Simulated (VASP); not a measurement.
The input files of a VASP run:

### INCAR
```
SYSTEM = CaTe
PREC = Accurate; ENCUT = 400; LREAL = .FALSE.
LASPH = .TRUE.; NBANDS = 16
EDIFF = 1E-6; NELM = 100; ALGO = Normal
LMAXMIX = 4
ISMEAR = 0; SIGMA = 0.05
GGA = PE
ISIF = 2
LWAVE = .FALSE.; LCHARG = .FALSE.
```

### POSCAR
```
CaTe
1
    0.0000000000     3.1800000000     3.1800000000
    3.1800000000     0.0000000000     3.1800000000
    3.1800000000     3.1800000000     0.0000000000
Ca Te
1 1
Direct
  0.0000000000   0.0000000000   0.0000000000
  0.5000000000   0.5000000000   0.5000000000
```

File KPOINTS:
```
Automatic
0
gamma
  7 7 7
0 0 0
```

POTCAR, in this order: Ca_sv Te (PBE.64 set). Program: vasp_std.

Q: Write an equivalent input for Quantum ESPRESSO's pw.x.

A: One equivalent input (not run):
```
&CONTROL
  calculation = 'scf'
  pseudo_dir = './pseudo'
  outdir = './out'
  tprnfor = .true.
  tstress = .true.
/
&SYSTEM
  ibrav = 0
  nat = 2
  ntyp = 2
  ecutwfc = 82.3
  occupations = 'smearing'
  smearing = 'gaussian'
  degauss = 0.003675
  input_dft = 'pbe'
/
&ELECTRONS
  conv_thr = 7.3e-08
  electron_maxstep = 100
/
ATOMIC_SPECIES
  Ca 40.078 Ca.upf
  Te 127.600 Te.upf
CELL_PARAMETERS angstrom
     0.0000000    3.1800000    3.1800000
     3.1800000    0.0000000    3.1800000
     3.1800000    3.1800000    0.0000000
ATOMIC_POSITIONS crystal
  Ca   0.0000000  0.0000000  0.0000000
  Te   0.5000000  0.5000000  0.5000000
K_POINTS automatic
  7 7 7 0 0 0
```
What does not carry over: the potentials are each code's own (VASP's PAW set, PseudoDojo norm-conserving files in pw.x), so ENCUT and ecutwfc are chosen apart and not converted; conv_thr bounds pw.x's estimated SCF error, while EDIFF bounds the energy change between steps; the number of bands isn't carried over, since the valence differs with the files.

The compound is CaTe in the rock salt structure. The cell was not relaxed at this level. The run is one of a series of settings (NBANDS = 16 against the base run), some of them coarse on purpose.
